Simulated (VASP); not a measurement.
Calculation: PBEsol GGA, VASP's PBE PAW potentials (set 64) (plane waves; VASP).

A VASP calculation is set up with these files.

### KPOINTS
```
Automatic mesh
0
Gamma
6 6 4
0 0 0
```

POSCAR:
```
ZrSe2
1
    1.8751738661    -3.2478966332    -0.0000000000
    1.8751738661     3.2478966332     0.0000000000
    0.0000000000    -0.0000000000     6.1563760976
Zr Se
1 2
Direct
  1.0000000000   1.0000000000   1.0000000000
  0.3333330000   0.6666670000   0.2558871913
  0.6666670000   0.3333330000   0.7441128087
```

**INCAR**
```
SYSTEM = ZrSe2
PREC = Accurate
ENCUT = 400
EDIFF = 1E-6
NELM = 100
ALGO = Normal
LREAL = .FALSE.
LASPH = .TRUE.
ISMEAR = 0
SIGMA = 0.05
GGA = PS
LMAXMIX = 4
LWAVE = .FALSE.
LCHARG = .FALSE.
IBRION = 2
ISIF = 3
NSW = 60
EDIFFG = -0.02
```

POTCAR, in this order: Zr_sv Se (PBE.64 set). Program: vasp_std.

What VASP printed:

### OUTCAR
```
 ion  position               nearest neighbor table
   1  0.000  0.000  0.000-   2 2.68   3 2.68   3 2.68   2 2.68   3 2.68   2 2.68
   2  0.333  0.667  0.256-   1 2.68   1 2.68   1 2.68
   3  0.667  0.333  0.744-   1 2.68   1 2.68   1 2.68
  LATTYP: Found a hexagonal cell.
 ALAT       =     3.7503479263
 C/A-ratio  =     1.6415479893
 Subroutine PRICEL returns:
 Original cell was already a primitive cell.
 Subroutine GETGRP returns: Found 12 space group operations
The static configuration has the point symmetry D_3d.
The dynamic configuration has the point symmetry D_3d.
 Subroutine INISYM returns: Found 12 space group operations
 Subroutine IBZKPT returns following result:
 Found     24 irreducible k-points:

 Following reciprocal coordinates:
            Coordinates               Weight
  0.000000  0.000000  0.000000      1.000000
  0.166667  0.000000  0.000000      6.000000
  0.333333  0.000000  0.000000      6.000000
  0.500000  0.000000  0.000000      3.000000
  0.166667  0.166667  0.000000      6.000000
  0.333333  0.166667  0.000000     12.000000
  0.333333  0.333333  0.000000      2.000000
  0.000000  0.000000  0.250000      2.000000
  0.166667  0.000000  0.250000      6.000000
  0.000000  0.166667  0.250000      6.000000
  0.333333  0.000000  0.250000      6.000000
  0.000000  0.333333  0.250000      6.000000
  0.500000  0.000000  0.250000      6.000000
  0.166667  0.166667  0.250000     12.000000
  0.333333  0.166667  0.250000     12.000000
 -0.166667  0.500000  0.250000     12.000000
  0.333333  0.333333  0.250000      4.000000
  0.000000  0.000000  0.500000      1.000000
  0.166667  0.000000  0.500000      6.000000
  0.333333  0.000000  0.500000      6.000000
  0.500000  0.000000  0.500000      3.000000
  0.166667  0.166667  0.500000      6.000000
...
```

### OSZICAR
```
       N       E                     dE             d eps       ncg     rms          rms(c)
DAV:   1     0.154162340793E+03    0.15416E+03   -0.10360E+04   768   0.112E+03
DAV:   2    -0.137699811606E+02   -0.16793E+03   -0.16544E+03  1000   0.279E+02
DAV:   3    -0.222278239572E+02   -0.84578E+01   -0.84459E+01  1320   0.595E+01
DAV:   4    -0.223584166865E+02   -0.13059E+00   -0.13056E+00  1048   0.721E+00
DAV:   5    -0.223629542584E+02   -0.45376E-02   -0.45375E-02  1200   0.862E-01    0.145E+01
DAV:   6    -0.208782031762E+02    0.14848E+01   -0.69071E+00   920   0.140E+01    0.599E+00
DAV:   7    -0.207963270603E+02    0.81876E-01   -0.49371E-01   984   0.418E+00    0.264E+00
DAV:   8    -0.207896007440E+02    0.67263E-02   -0.87978E-02  1064   0.184E+00    0.516E-01
DAV:   9    -0.207896324429E+02   -0.31699E-04   -0.93291E-03   936   0.762E-01    0.212E-01
DAV:  10    -0.207897470907E+02   -0.11465E-03   -0.88116E-04  1256   0.237E-01    0.765E-02
DAV:  11    -0.207897269168E+02    0.20174E-04   -0.40433E-05   880   0.462E-02    0.228E-02
DAV:  12    -0.207897317899E+02   -0.48731E-05   -0.23853E-05   976   0.318E-02    0.666E-03
DAV:  13    -0.207897319896E+02   -0.19971E-06   -0.59817E-07   680   0.484E-03
   1 F= -.20789732E+02 E0= -.20789693E+02  d E =-.207897E+02
       N       E                     dE             d eps       ncg     rms          rms(c)
DAV:   1    -0.207920037331E+02   -0.22719E-02   -0.76403E-02   792   0.246E+00    0.381E-01
DAV:   2    -0.207905099189E+02    0.14938E-02   -0.46184E-03   896   0.609E-01    0.134E-01
DAV:   3    -0.207900812198E+02    0.42870E-03   -0.16037E-03  1128   0.301E-01    0.660E-02
DAV:   4    -0.207901027997E+02   -0.21580E-04   -0.10057E-04  1000   0.678E-02    0.336E-02
DAV:   5    -0.207901172662E+02   -0.14466E-04   -0.50356E-05  1184   0.373E-02    0.157E-02
DAV:   6    -0.207901232263E+02   -0.59601E-05   -0.93631E-06  1360   0.189E-02    0.452E-03
DAV:   7    -0.207901235388E+02   -0.31252E-06   -0.42792E-07   480   0.562E-03
   2 F= -.20790124E+02 E0= -.20790046E+02  d E =-.391549E-03
       N       E                     dE             d eps       ncg     rms          rms(c)
DAV:   1    -0.207903494198E+02   -0.22619E-03   -0.82220E-03   784   0.808E-01    0.125E-01
DAV:   2    -0.207901884880E+02    0.16093E-03   -0.50001E-04   904   0.200E-01    0.442E-02
DAV:   3    -0.207901415988E+02    0.46889E-04   -0.17280E-04  1112   0.990E-02    0.216E-02
DAV:   4    -0.207901444527E+02   -0.28539E-05   -0.10990E-05   992   0.224E-02    0.111E-02
DAV:   5    -0.207901465672E+02   -0.21146E-05   -0.52040E-06  1040   0.121E-02    0.508E-03
DAV:   6    -0.207901475884E+02   -0.10212E-05   -0.77782E-07   496   0.640E-03    0.100E-03
DAV:   7    -0.207901476831E+02   -0.94684E-07   -0.28551E-07   456   0.377E-03
   3 F= -.20790148E+02 E0= -.20790052E+02  d E =-.415693E-03
       N       E                     dE             d eps       ncg     rms          rms(c)
DAV:   1    -0.207904083023E+02   -0.26071E-03   -0.23710E-02   768   0.111E+00    0.106E-01
DAV:   2    -0.207903674570E+02    0.40845E-04   -0.12940E-03   952   0.210E-01    0.442E-02
DAV:   3    -0.207903475454E+02    0.19912E-04   -0.78254E-05   992   0.531E-02    0.265E-02
DAV:   4    -0.207903404068E+02    0.71386E-05   -0.16715E-05  1152   0.286E-02    0.747E-03
DAV:   5    -0.207903399376E+02    0.46919E-06   -0.12229E-06   544   0.813E-03
   4 F= -.20790340E+02 E0= -.20790199E+02  d E =-.192255E-03
       N       E                     dE             d eps       ncg     rms          rms(c)
DAV:   1    -0.207903397471E+02    0.65967E-06   -0.26136E-07   432   0.395E-03    0.483E-04
DAV:   2    -0.207903397510E+02   -0.39217E-08   -0.67956E-08   456   0.192E-03
   5 F= -.20790340E+02 E0= -.20790199E+02  d E =-.192068E-03
       N       E                     dE             d eps       ncg     rms          rms(c)
DAV:   1    -0.207905496134E+02   -0.20987E-03   -0.88504E-03   768   0.706E-01    0.733E-02
DAV:   2    -0.207904404407E+02    0.10917E-03   -0.68616E-04   872   0.197E-01    0.330E-02
DAV:   3    -0.207904179213E+02    0.22519E-04   -0.53484E-05  1120   0.472E-02    0.150E-02
DAV:   4    -0.207904156031E+02    0.23182E-05   -0.14401E-05  1200   0.229E-02    0.947E-03
DAV:   5    -0.207904171123E+02   -0.15091E-05   -0.25355E-06   840   0.943E-03    0.325E-03
DAV:   6    -0.207904173881E+02   -0.27584E-06   -0.61006E-07   456   0.540E-03
   6 F= -.20790417E+02 E0= -.20790273E+02  d E =-.776371E-04
       N       E                     dE             d eps       ncg     rms          rms(c)
DAV:   1    -0.207917928794E+02   -0.13758E-02   -0.79686E-02   768   0.212E+00    0.219E-01
DAV:   2    -0.207908156394E+02    0.97724E-03   -0.61215E-03   840   0.589E-01    0.985E-02
DAV:   3    -0.207906183988E+02    0.19724E-03   -0.48679E-04  1128   0.142E-01    0.445E-02
DAV:   4    -0.207905967280E+02    0.21671E-04   -0.12655E-04  1208   0.677E-02    0.283E-02
DAV:   5    -0.207906059266E+02   -0.91986E-05   -0.26793E-05  1280   0.290E-02    0.107E-02
DAV:   6    -0.207906068090E+02   -0.88236E-06   -0.55447E-06   848   0.145E-02
   7 F= -.20790607E+02 E0= -.20790448E+02  d E =-.267058E-03
```

File OUTCAR:
```
------------------------ aborting loop because EDIFF is reached ----------------------------------------
  FORCE on cell =-STRESS in cart. coord.  units (eV):
  Direction    XX          YY          ZZ          XY          YZ          ZX
  --------------------------------------------------------------------------------------
  Total        0.0015978      0.0015978     -0.0526850      0.0000000      0.0000000     -0.0000000
  in kB        0.0343981      0.0343981     -1.1342538      0.0000000      0.0000000     -0.0000000
  external PRESSURE =      -0.3551525 kB  Pullay stress =       0.0000000 kB
  volume of cell :       74.42
      direct lattice vectors                 reciprocal lattice vectors
     1.869541282 -3.238140709 -0.000000000     0.267445284 -0.154409596 -0.000000000
     1.869541282  3.238140709  0.000000000     0.267445284  0.154409596  0.000000000
    -0.000000000 -0.000000000  6.146484440     0.000000000 -0.000000000  0.162694628
  FREE ENERGIE OF THE ION-ELECTRON SYSTEM (eV)
  ---------------------------------------------------
  free  energy   TOTEN  =       -20.7906068090 eV

  energy  without entropy=      -20.7902898307  energy(sigma->0) =      -20.79044832

 reached required accuracy - stopping structural energy minimisation
```
(Selected blocks of OUTCAR.)

File CONTCAR:
```
ZrSe2
   1.00000000000000
     1.8695412818527022   -3.2381407090827108   -0.0000000000000000
     1.8695412818527022    3.2381407090827108    0.0000000000000000
    -0.0000000000000000   -0.0000000000000000    6.1464844398530687
  Zr              Se
     1     2
Direct
     0.0000000000000000    0.0000000000000000    0.0000000000000000
     0.3333330000000032    0.6666669999999968    0.2576312750979189
     0.6666669999999968    0.3333330000000032    0.7423687249020811
```

Without a dispersion term in the relaxation, distances and binding between the weakly bound layers, chains or molecules are unreliable, and so is what depends on them.

The compound is ZrSe2 in the 1T layered structure. This run relaxes it. Symmetry was kept, so distortions that lower it aren't found. The start is the result of an earlier pass.
